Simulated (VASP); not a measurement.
The system is WCl4F2.

```
W Cl F
1.0
    -3.88991    3.88991    3.05391
     3.88991   -3.88991    3.05391
     3.88991    3.88991   -3.05391
W Cl F
1 4 2
Direct
  0.00000 0.00000 0.00000
  0.08366 0.91634 0.50000
  0.58366 0.08366 0.16732
  0.91634 0.41634 0.83268
  0.41634 0.58366 0.50000
  0.00000 0.50000 0.50000
  0.50000 0.00000 0.50000
```

The cell was built by a generator and needn't be a form met in nature.

```yaml
Program: VASP 6.6.1
Task: relaxation of cell and atoms
Functional: PBE
Potentials_or_basis: VASP PAW PBE potentials, release 64 (W_sv, Cl, F)
Cutoff: 520 eV
k_mesh: 3 × 3 × 3
Occupations: gaussian, width 0.15 eV
Spin: no spin polarisation
```

At the start: pressure -6.8 GPa; volume 26.41 Å³/atom.

Q: Where does the relaxation end?

A: Over 24 steps the energy falls by 946.4 meV/atom and the volume is 16.05 Å³/atom (-39.2 %); space group I4/mmm (No. 139, to 0.05 Å).

The path:
```tsv
step	energy change (eV)	largest force (eV/Å)	pressure (GPa)	volume (Å³)
1	0.0000	1.1248	-6.84	184.84
2	-1.8040	1.6214	-5.43	156.06
3	-0.2097	4.3485	56.40	85.88
4	-2.7697	2.5637	0.61	132.20
5	-3.0161	3.4276	13.99	109.82
6	-3.0993	3.1482	8.59	116.23
7	-3.9335	2.6892	9.58	111.52
8	-4.7424	1.5232	21.91	97.16
9	-5.8925	0.7395	7.48	106.45
10	-6.1409	0.3115	-3.04	118.20
11	-6.1645	0.3816	-1.13	115.55
12	-6.1656	0.4012	-0.86	115.14
13	-6.2101	0.3985	-0.70	114.79
14	-6.3385	0.3312	-0.13	113.69
15	-6.5452	0.2055	1.32	111.28
16	-6.2798	0.4844	6.23	105.66
17	-6.5981	0.0674	2.06	109.95
18	-6.5997	0.0082	2.61	109.37
19	-6.6061	0.1317	-0.92	113.58
20	-6.6200	0.0877	0.49	111.65
21	-6.6199	0.0722	0.71	111.49
22	-6.6201	0.0884	0.93	111.55
23	-6.6200	0.0797	0.79	111.60
24	-6.6248	0.0444	0.02	112.37
```

Final structure:
```
CELL_PARAMETERS angstrom
-3.00187 3.00187 3.11744
3.00187 -3.00187 3.11744
3.00187 3.00187 -3.11744
ATOMIC_POSITIONS crystal
W 0.00000 0.00000 0.00000
Cl 0.99876 0.00124 0.50000
Cl 0.49876 0.99876 0.99751
Cl 0.00124 0.50124 0.00249
Cl 0.50124 0.49876 0.50000
F 0.00000 0.50000 0.50000
F 0.50000 0.00000 0.50000
```

Caveat: the k mesh is coarse (spacing up to 0.44 Å⁻¹), so the values aren't converged; the volume moved by over 15 % at a fixed basis, so the end points are rough; the relaxation stopped at a loose force limit of 0.08 eV/Å, so its end isn't a converged minimum.

Time and hardware: the PBE cell relaxation behind this (7 atoms in its input) needed 2.7 min on 2 MPI ranks of Intel Xeon Platinum 8559C (Emerald Rapids). Command: `mpirun -np 2 vasp_std > vasp.out`. The host was shared, so the time is rough.
